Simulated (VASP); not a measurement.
```
NbN
1.0
    0.00000     2.15717     2.15717
    2.15717     0.00000     2.15717
    2.15717     2.15717     0.00000
Nb N
1 1
Direct
  0.00000   0.00000   0.00000
  0.50000   0.50000   0.50000
```

Level of theory: rev-vdW-DF2, VASP's PBE PAW potentials (set 64) (plane waves; VASP). Numerical set-up: 520 eV cut-off, 14×14×14 Γ-centred mesh, first-order Methfessel-Paxton smearing of 0.10 eV, potentials Nb_sv N.

### Question
Give the stress tensor in GPa (positive for a compressed cell).

### Answer

```
22.74   0.00   0.00
 0.00  22.74   0.00
 0.00   0.00  22.74
```
The pressure is its mean diagonal, 22.74 GPa.

The compound is NbN in the rock salt structure, the cubic δ form, which competes with hexagonal ones. This cell is one point of a volume scan, at 0.94 of the reference volume. VASP warned that the highest band is occupied, so more bands are needed.
